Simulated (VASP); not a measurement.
# YbAl3: structure and properties in VASP, part 2 of 11

Wanted: the relaxed cell of YbAl3 and its properties. The start is a computed cell from the Materials Project.

VASP 6.6.1, plane waves and PAW; the level of theory is named at each step.

Still holding for the runs below: The k-mesh is coarse for a metal. DFT+U on an f shell has many metastable occupations, and no search among them was made.

So far. Step 2 (Magnetic order: ferromagnetic): The moments fall under 0.1 μB, and the mesh shows no gap.

## Step 3: Magnetic order: antiferromagnetic, q = (0, 0, 1/2)

This step: PBEsol, DFT+U (Yb f 5 eV), spin-polarised from an antiferromagnetic start; plane waves and PAW (Yb, Al) (VASP 6.6.1).

System of this step: YbAl3. It takes space group Pm-3m (No. 221, cubic). Conventional cell: a = 4.292 Å, b = 4.292 Å, c = 4.292 Å, α = 90.00°, β = 90.00°, γ = 90.00°. Nearest to Yb lie 12 Al at 3.03 Å. Al has 8 Al at 3.03 Å and 4 Yb at 3.03 Å nearest. Al has 8 Al at 3.03 Å and 4 Yb at 3.03 Å nearest. Farther neighbours are not listed.

Next, a pattern with opposite moments, which needs a doubled cell; q is given in the reciprocal vectors of the primitive cell.

INCAR

```
SYSTEM = YbAl3
PREC = Accurate
ENCUT = 450
EDIFF = 1E-06
NELM = 150
ISMEAR = 1
SIGMA = 0.2
LREAL = .FALSE.
ALGO = Normal
GGA = PS
NBANDS = 45
ISPIN = 2
MAGMOM = 1 -1 0 0 0 0 0 0
LDAU = .TRUE.
LDAUTYPE = 2
LDAUL = 3 -1
LDAUU = 5 0
LDAUJ = 0 0
LDAUPRINT = 1
LASPH = .TRUE.
LMAXMIX = 6
AMIX = 0.2
BMIX = 1E-04
AMIX_MAG = 0.8
BMIX_MAG = 1E-04
LORBIT = 11
LWAVE = .FALSE.
LCHARG = .FALSE.
KPAR = 8
ISIF = 2
```

POSCAR

```
YbAl3
1.0
    4.2921000000      0.0000000000      0.0000000000
    0.0000000000      4.2921000000      0.0000000000
    0.0000000000      0.0000000000      8.5842000000
Yb Al
2 6
Direct
    0.0000000000      0.0000000000      0.0000000000
    0.0000000000      0.0000000000      0.5000000000
    0.0000000000      0.5000000000      0.2500000000
    0.0000000000      0.5000000000      0.7500000000
    0.5000000000      0.5000000000      0.0000000000
    0.5000000000      0.5000000000      0.5000000000
    0.5000000000      0.0000000000      0.2500000000
    0.5000000000      0.0000000000      0.7500000000
```

KPOINTS

```
Automatic mesh
0
Gamma
5 5 3
0 0 0
```

The projector-augmented-wave data sets are Yb and Al (PBE family, release 64).

Started as:

```console
mpirun -np 8 vasp_std
```

Log:

```text
[banner, memory and clock lines left out]
running    8 mpi-ranks, on    1 nodes
 distrk:  each k-point on    1 cores,    8 groups
 distr:  one band on    1 cores,    1 groups

 POSCAR found type information on POSCAR YbAl
 POSCAR found :  2 types and       8 ions
 [... a notice as in an earlier step ...]

 [... a notice as in an earlier step ...]

 LDA part: xc-table for (Slater+PW92), standard interpolation
 POSCAR, INCAR and KPOINTS ok, starting setup
 FFT: planning ... GRIDC
 FFT: planning ... GRID_SOFT
 FFT: planning ... GRID
 WAVECAR not read
 entering main loop
       N       E                     dE             d eps       ncg     rms          rms(c)
DAV:   1     0.463318921698E+03    0.46332E+03   -0.19585E+04  3393   0.755E+03
DAV:   2     0.759968135988E+02   -0.38732E+03   -0.35652E+03  3317   0.106E+03
DAV:   3    -0.162995941147E+02   -0.92296E+02   -0.89082E+02  2874   0.219E+02
DAV:   4    -0.291807372631E+02   -0.12881E+02   -0.12661E+02  3824   0.850E+01
DAV:   5    -0.330827748449E+02   -0.39020E+01   -0.38910E+01  4240   0.345E+01    0.566E+01
DAV:   6    -0.332493549495E+02   -0.16658E+00   -0.83881E+00  3904   0.102E+02    0.362E+01
DAV:   7    -0.332818232853E+02   -0.32468E-01   -0.27795E+00  3336   0.699E+01    0.250E+01
DAV:   8    -0.332602812833E+02    0.21542E-01   -0.24113E+00  3520   0.745E+01    0.172E+01
DAV:   9    -0.331091476832E+02    0.15113E+00   -0.12871E+00  3600   0.456E+01    0.619E+00
DAV:  10    -0.331267607148E+02   -0.17613E-01   -0.49569E-01  4216   0.142E+01    0.458E+00
DAV:  11    -0.331390109555E+02   -0.12250E-01   -0.13323E-01  4080   0.137E+00    0.548E+00
DAV:  12    -0.331388991549E+02    0.11180E-03   -0.47094E-03  4296   0.555E-01    0.552E+00
DAV:  13    -0.331371369916E+02    0.17622E-02   -0.58694E-04  3872   0.108E+00    0.482E+00
DAV:  14    -0.331310555827E+02    0.60814E-02   -0.12776E-02  3896   0.367E+00    0.303E+00
DAV:  15    -0.331301572194E+02    0.89836E-03   -0.83116E-03  4024   0.117E+00    0.334E+00
DAV:  16    -0.331304458330E+02   -0.28861E-03   -0.20522E-03  4120   0.642E-01    0.388E+00
DAV:  17    -0.331302967393E+02    0.14909E-03   -0.33400E-04  3408   0.466E-01    0.340E+00
DAV:  18    -0.331302754264E+02    0.21313E-04   -0.83288E-05  3856   0.352E-01    0.321E+00
DAV:  19    -0.331303701248E+02   -0.94698E-04   -0.15694E-04  3835   0.672E-01    0.299E+00
DAV:  20    -0.331305544730E+02   -0.18435E-03   -0.25853E-04  4104   0.296E-01    0.275E+00
DAV:  21    -0.331305601484E+02   -0.56753E-05   -0.31304E-05  4136   0.893E-02    0.255E+00
DAV:  22    -0.331305273964E+02    0.32752E-04   -0.53238E-06  2544   0.457E-02    0.241E+00
DAV:  23    -0.331303414765E+02    0.18592E-03   -0.13956E-04  3840   0.229E-01    0.143E+00
DAV:  24    -0.331302795008E+02    0.61976E-04   -0.13464E-04  4224   0.158E-01    0.617E-01
DAV:  25    -0.331302642510E+02    0.15250E-04   -0.50191E-05  3872   0.839E-02    0.237E-01
DAV:  26    -0.331302655443E+02   -0.12933E-05   -0.23966E-05  3232   0.633E-02    0.230E-01
DAV:  27    -0.331302636972E+02    0.18471E-05   -0.47076E-06  2048   0.362E-02    0.219E-01
DAV:  28    -0.331302601160E+02    0.35812E-05   -0.81681E-06  2816   0.460E-02    0.746E-02
DAV:  29    -0.331302606430E+02   -0.52700E-06   -0.64356E-06  2832   0.223E-02
   1 F= -.33130261E+02 E0= -.33125325E+02  d E =-.148068E-01  mag=     0.0000
```

Elapsed: 72 s, on 8 MPI ranks of Intel Xeon 6975P-C (Granite Rapids), shared host; peak memory 2.7 GiB; 7.6 min of CPU time.

OUTCAR, selected parts (step 3):

```text
  LATTYP: Found a simple tetragonal cell.
 ALAT       =     4.2921000000
 C/A-ratio  =     2.0000000000

 Subroutine GETGRP returns: Found 16 space group operations
 (whereof 16 operations were pure point group operations)

The static configuration has the point symmetry D_4h.

 Found     12 irreducible k-points:

   k-points           NKPTS =     12   k-points in BZ     NKDIM =     12   number of bands    NBANDS=     45

   dimension x,y,z NGX =    30 NGY =   30 NGZ =   60
   dimension x,y,z NGXF=    60 NGYF=   60 NGZF=  120

   ENCUT  =  450.0 eV  33.07 Ry    5.75 a.u.   7.42  7.42 14.85*2*pi/ulx,y,z

   NELECT =      66.0000    total number of electrons

atom =   1  type =  1  l = 3

 onsite density matrix

spin component  1

  0.9767 -0.0000  0.0043 -0.0000 -0.0000  0.0000 -0.0000
 -0.0000  0.9756 -0.0000  0.0000  0.0000 -0.0000 -0.0000
  0.0043 -0.0000  0.9757 -0.0000  0.0000  0.0000  0.0000
 -0.0000  0.0000 -0.0000  0.9804  0.0000 -0.0000  0.0000
 -0.0000  0.0000  0.0000  0.0000  0.9757 -0.0000 -0.0043
  0.0000 -0.0000  0.0000 -0.0000 -0.0000  0.9721  0.0000
 -0.0000 -0.0000  0.0000  0.0000 -0.0043  0.0000  0.9767

spin component  2

  0.9767 -0.0000  0.0043 -0.0000 -0.0000  0.0000 -0.0000
 -0.0000  0.9756  0.0000  0.0000  0.0000 -0.0000 -0.0000
  0.0043  0.0000  0.9757 -0.0000  0.0000  0.0000  0.0000
 -0.0000  0.0000 -0.0000  0.9804  0.0000 -0.0000  0.0000
 -0.0000  0.0000  0.0000  0.0000  0.9757 -0.0000 -0.0043
  0.0000 -0.0000  0.0000 -0.0000 -0.0000  0.9722  0.0000
 -0.0000 -0.0000  0.0000  0.0000 -0.0043  0.0000  0.9767

 occupancies and eigenvectors

  o =  0.9719  v =  0.6657  0.0000 -0.7462  0.0000  0.0000 -0.0000  0.0000  0.0000  0.0000  0.0000  0.0000  0.0000  0.0000  0.0000      0.0000  0.0000  0.0000  0.0000  0.0000  0.0000  0.0000  0.0000  0.0000  0.0000  0.0000  0.0000  0.0000  0.0000
  o =  0.9719  v =  0.0000  0.0000 -0.0000 -0.0000 -0.7462  0.0000 -0.6657  0.0000  0.0000  0.0000  0.0000  0.0000  0.0000  0.0000      0.0000  0.0000  0.0000  0.0000  0.0000  0.0000  0.0000  0.0000  0.0000  0.0000  0.0000  0.0000  0.0000  0.0000
  o =  0.9719  v =  0.0000  0.0000  0.0000  0.0000  0.0000  0.0000  0.0000  0.0000 -0.0000 -0.0000 -0.0000 -0.7460 -0.0000 -0.6659      0.0000  0.0000  0.0000  0.0000  0.0000  0.0000  0.0000  0.0000  0.0000  0.0000  0.0000  0.0000  0.0000  0.0000
  o =  0.9719  v =  0.0000  0.0000  0.0000  0.0000  0.0000  0.0000  0.0000  0.6659  0.0000 -0.7460  0.0000  0.0000 -0.0000  0.0000      0.0000  0.0000  0.0000  0.0000  0.0000  0.0000  0.0000  0.0000  0.0000  0.0000  0.0000  0.0000  0.0000  0.0000
  o =  0.9721  v =  0.0000  0.0000  0.0000 -0.0000 -0.0000 -1.0000 -0.0000  0.0000  0.0000  0.0000  0.0000  0.0000  0.0000  0.0000      0.0000  0.0000  0.0000  0.0000  0.0000  0.0000  0.0000  0.0000  0.0000  0.0000  0.0000  0.0000  0.0000  0.0000
  o =  0.9722  v =  0.0000  0.0000  0.0000  0.0000  0.0000  0.0000  0.0000  0.0000 -0.0000  0.0000 -0.0000  0.0000 -1.0000 -0.0000      0.0000  0.0000  0.0000  0.0000  0.0000  0.0000  0.0000  0.0000  0.0000  0.0000  0.0000  0.0000  0.0000  0.0000
  o =  0.9756  v =  0.0000  1.0000 -0.0000  0.0000  0.0000  0.0000  0.0000  0.0000  0.0000  0.0000  0.0000  0.0000  0.0000  0.0000      0.0000  0.0000  0.0000  0.0000  0.0000  0.0000  0.0000  0.0000  0.0000  0.0000  0.0000  0.0000  0.0000  0.0000
  o =  0.9756  v =  0.0000  0.0000  0.0000  0.0000  0.0000  0.0000  0.0000  0.0000  1.0000  0.0000  0.0000 -0.0000 -0.0000 -0.0000      0.0000  0.0000  0.0000  0.0000  0.0000  0.0000  0.0000  0.0000  0.0000  0.0000  0.0000  0.0000  0.0000  0.0000
  o =  0.9804  v =  0.0000 -0.0000  0.0000  1.0000  0.0000 -0.0000 -0.0000  0.0000  0.0000  0.0000  0.0000  0.0000  0.0000  0.0000      0.0000  0.0000  0.0000  0.0000  0.0000  0.0000  0.0000  0.0000  0.0000  0.0000  0.0000  0.0000  0.0000  0.0000
  o =  0.9804  v =  0.0000  0.0000  0.0000  0.0000  0.0000  0.0000  0.0000  0.0000  0.0000 -0.0000 -1.0000  0.0000  0.0000 -0.0000      0.0000  0.0000  0.0000  0.0000  0.0000  0.0000  0.0000  0.0000  0.0000  0.0000  0.0000  0.0000  0.0000  0.0000
  o =  0.9805  v =  0.0000 -0.0000  0.0000  0.0000 -0.6657  0.0000  0.7462  0.0000  0.0000  0.0000  0.0000  0.0000  0.0000  0.0000      0.0000  0.0000  0.0000  0.0000  0.0000  0.0000  0.0000  0.0000  0.0000  0.0000  0.0000  0.0000  0.0000  0.0000
  o =  0.9805  v = -0.7462  0.0000 -0.6657  0.0000  0.0000 -0.0000  0.0000  0.0000  0.0000  0.0000  0.0000  0.0000  0.0000  0.0000      0.0000  0.0000  0.0000  0.0000  0.0000  0.0000  0.0000  0.0000  0.0000  0.0000  0.0000  0.0000  0.0000  0.0000
  o =  0.9805  v =  0.0000  0.0000  0.0000  0.0000  0.0000  0.0000  0.0000  0.0000  0.0000 -0.0000  0.0000  0.6659  0.0000 -0.7460      0.0000  0.0000  0.0000  0.0000  0.0000  0.0000  0.0000  0.0000  0.0000  0.0000  0.0000  0.0000  0.0000  0.0000
  o =  0.9805  v =  0.0000  0.0000  0.0000  0.0000  0.0000  0.0000  0.0000 -0.7460  0.0000 -0.6659  0.0000  0.0000 -0.0000  0.0000      0.0000  0.0000  0.0000  0.0000  0.0000  0.0000  0.0000  0.0000  0.0000  0.0000  0.0000  0.0000  0.0000  0.0000

atom =   2  type =  1  l = 3

 onsite density matrix

spin component  1

  0.9767 -0.0000  0.0043 -0.0000 -0.0000  0.0000 -0.0000
 -0.0000  0.9756  0.0000  0.0000 -0.0000 -0.0000 -0.0000
  0.0043  0.0000  0.9757  0.0000  0.0000 -0.0000  0.0000
 -0.0000  0.0000  0.0000  0.9804  0.0000 -0.0000  0.0000
[...]
o =  0.9804  v =  0.0000  0.0000  0.0000  0.0000  0.0000  0.0000  0.0000 -0.0000 -0.0000 -0.0000 -1.0000 -0.0000 -0.0000  0.0000      0.0000  0.0000  0.0000  0.0000  0.0000  0.0000  0.0000  0.0000  0.0000  0.0000  0.0000  0.0000  0.0000  0.0000
  o =  0.9804  v =  0.0000  0.0000 -0.0000 -1.0000 -0.0000  0.0000  0.0000  0.0000  0.0000  0.0000  0.0000  0.0000  0.0000  0.0000      0.0000  0.0000  0.0000  0.0000  0.0000  0.0000  0.0000  0.0000  0.0000  0.0000  0.0000  0.0000  0.0000  0.0000
  o =  0.9805  v =  0.0000  0.0000  0.0000  0.0000  0.0000  0.0000  0.0000 -0.0000 -0.0000 -0.0000 -0.0000  0.6657  0.0000 -0.7462      0.0000  0.0000  0.0000  0.0000  0.0000  0.0000  0.0000  0.0000  0.0000  0.0000  0.0000  0.0000  0.0000  0.0000
  o =  0.9805  v =  0.0000  0.0000  0.0000  0.0000  0.0000  0.0000  0.0000  0.7462  0.0000  0.6657 -0.0000  0.0000  0.0000 -0.0000      0.0000  0.0000  0.0000  0.0000  0.0000  0.0000  0.0000  0.0000  0.0000  0.0000  0.0000  0.0000  0.0000  0.0000
  o =  0.9805  v =  0.0000  0.0000  0.0000  0.0000 -0.6659  0.0000  0.7460  0.0000  0.0000  0.0000  0.0000  0.0000  0.0000  0.0000      0.0000  0.0000  0.0000  0.0000  0.0000  0.0000  0.0000  0.0000  0.0000  0.0000  0.0000  0.0000  0.0000  0.0000
  o =  0.9805  v = -0.7460  0.0000 -0.6659  0.0000  0.0000 -0.0000  0.0000  0.0000  0.0000  0.0000  0.0000  0.0000  0.0000  0.0000      0.0000  0.0000  0.0000  0.0000  0.0000  0.0000  0.0000  0.0000  0.0000  0.0000  0.0000  0.0000  0.0000  0.0000

 E-fermi :   5.0949

 spin component 1
 k-point     1 :       0.0000    0.0000    0.0000
  band No.  band energies     occupation
    ...
     29       4.2196      1.00000
     30       4.4652      1.00004
     31       4.5585      1.00049
     32       4.5585      1.00049
     33       4.5620      1.00054
     34       5.7791     -0.00001
     35       6.8525     -0.00000
     36       6.8525     -0.00000
     37       6.8867     -0.00000
     38       7.1906     -0.00000
    ...

 k-point     2 :       0.2000    0.0000    0.0000
  band No.  band energies     occupation
    ...
     28       4.2200      1.00000
     29       4.2264      1.00000
     30       4.4186      1.00001
     31       4.4928      1.00009
     32       4.4964      1.00010
     33       5.1804      0.17226
     34       6.1733     -0.00000
     35       6.6464     -0.00000
     36       6.6790     -0.00000
     37       7.4420     -0.00000
    ...

 k-point     3 :       0.4000    0.0000    0.0000
  band No.  band energies     occupation
    ...
     27       4.2148      1.00000
     28       4.2226      1.00000
     29       4.2866      1.00000
     30       4.2906      1.00000
     31       4.3096      1.00000
     32       5.1484      0.28238
     33       5.5011     -0.00721
     34       6.1738     -0.00000
     35       6.6434     -0.00000
     36       6.9106     -0.00000
    ...

 k-point     4 :       0.2000    0.2000    0.0000
  band No.  band energies     occupation
    ...
     29       4.2276      1.00000
     30       4.2346      1.00000
     31       4.5140      1.00016
     32       4.5212      1.00019
     33       4.6139      1.00175
     34       5.9995     -0.00000
     35       6.5340     -0.00000
     36       6.6976     -0.00000
     37       6.7127     -0.00000
     38       8.5120     -0.00000
    ...

  Total       -3.7988321     -3.7988321     -3.7696399      0.0000000      0.0000000     -0.0000000
  in kB      -38.4876322    -38.4876322    -38.1918727      0.0000000      0.0000000     -0.0000000
  external PRESSURE =     -38.3890457 kB  Pullay stress =       0.0000000 kB

  energy-cutoff  :      450.00
  volume of cell :      158.14
      direct lattice vectors                 reciprocal lattice vectors
     4.292100000  0.000000000  0.000000000     0.232986184  0.000000000  0.000000000
     0.000000000  4.292100000  0.000000000     0.000000000  0.232986184  0.000000000
     0.000000000  0.000000000  8.584200000     0.000000000  0.000000000  0.116493092

 POSITION                                       TOTAL-FORCE (eV/Angst)
 -----------------------------------------------------------------------------------
      0.00000      0.00000      0.00000         0.000000      0.000000     -0.000000
      0.00000      0.00000      4.29210         0.000000      0.000000      0.000000
      0.00000      2.14605      2.14605         0.000000     -0.000000      0.000000
      0.00000      2.14605      6.43815         0.000000     -0.000000     -0.000000
      2.14605      2.14605      0.00000        -0.000000      0.000000      0.000000
      2.14605      2.14605      4.29210        -0.000000      0.000000      0.000000
      2.14605      0.00000      2.14605         0.000000     -0.000000      0.000000
      2.14605      0.00000      6.43815         0.000000     -0.000000     -0.000000
 -----------------------------------------------------------------------------------
    total drift:                                0.000000      0.000000      0.000000

  FREE ENERGIE OF THE ION-ELECTRON SYSTEM (eV)
  ---------------------------------------------------
  free  energy   TOTEN  =       -33.1302606430 eV

  energy  without entropy=      -33.1154538271  energy(sigma->0) =      -33.12532504

 total charge
# of ion       s       p       d       f       tot
--------------------------------------------------
    1        2.138   6.081   0.541  13.657  22.416
    2        2.138   6.081   0.541  13.657  22.416
    3        0.434   0.331   0.000   0.000   0.765
    4        0.434   0.331   0.000   0.000   0.765
    5        0.434   0.330   0.000   0.000   0.764
    6        0.434   0.330   0.000   0.000   0.764
    7        0.434   0.331   0.000   0.000   0.765
    8        0.434   0.331   0.000   0.000   0.765
--------------------------------------------------
tot          6.881  14.146   1.082  27.313  49.421

 magnetization (x)
# of ion       s       p       d       f       tot
--------------------------------------------------
    1       -0.000  -0.000  -0.000  -0.000  -0.000
    2        0.000   0.000   0.000   0.000   0.000
    3        0.000   0.000   0.000   0.000   0.000
    4        0.000   0.000   0.000   0.000   0.000
    5        0.000   0.000   0.000   0.000   0.000
    6       -0.000  -0.000   0.000   0.000  -0.000
    7        0.000   0.000   0.000   0.000   0.000
    8        0.000   0.000   0.000   0.000   0.000
--------------------------------------------------
tot          0.000   0.000   0.000   0.000   0.000

[... 6 further parts left out ...]
```

At this level the cell is under a tension of 3.8 GPa, so at these settings it is away from equilibrium.

This step gave:

```
SCF cycles              : 29
electrons               : 66
bands                   : 45
irreducible k-points    : 12
symmetry operations     : 16
free energy (TOTEN)     : -33.13 eV
energy at zero smearing : -33.13 eV
Fermi energy            : 5.095 eV
pressure                : -3.839 GPa
```

The spin moment in the PAW sphere vanishes on all atoms.

The energy lies -4.2 meV an atom from the first pattern, a difference of sampling, since both runs hold the same state. The moments fall under 0.1 μB, and the mesh shows no gap.

(Part 2 of 11 ends here.)

[Lines on the potential files, build, host, timing and source positions are cut from VASP's logs without a mark.]

[Logs are printed without paths, hosts, clocks, repeated set-up lines and the standing remarks that a program may print on its own settings, such as how far it seeks lower states.]

[Hosts, paths, dates, database ids (printed as entryN), source tags and the programs' standing remarks are cut or masked in the printed files.]

[A measured line is paired with the nearest computed mode of its activity, which favours agreement.]

[In band tables of VASP the shares of atoms and orbitals are scaled to a sum of 1 inside the atoms' spheres.]
